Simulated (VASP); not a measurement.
Consider the following.

```xyz
4
Lattice="3.8822 0.0000 0.0000 0.0000 3.9210 0.0000 0.0000 0.0000 3.8822" Properties=species:S:1:pos:R:3 pbc="T T T"
Nb     0.0000     0.0000     0.0000
Ir     1.9411     1.9605     0.0000
Ir     0.0000     1.9605     1.9411
Ir     1.9411     0.0000     1.9411
```

Calculation: PBEsol GGA, VASP's PBE PAW potentials (set 64) (plane waves; VASP). Run with 480 eV cut-off, 8×8×8 Γ-centred mesh, first-order Methfessel-Paxton smearing of 0.10 eV, potentials Nb_sv Ir.

Unless said otherwise, spin-orbit coupling is left out, though it shifts the bands of the heavy elements here.

### Question
Predict the energy per atom (σ→0), pressure, band gap (on the k-mesh) with the smallest direct gap where there is one.

### Answer

```
Item                                                         Value
------------------------  ----------------------------------------
band gap (on the k-mesh)  none (metal, semimetal or under 0.01 eV)
energy per atom (σ→0)                              -10.737 eV/atom
pressure                                                 -3.31 GPa
```

Total energies compare only between runs with the same potentials, cut-off and functional.

The structure comes from a computed database's NbIr3 entry (Pm-3m); how it stands against other phases isn't given here. This cell was strained or had an atom moved on purpose.
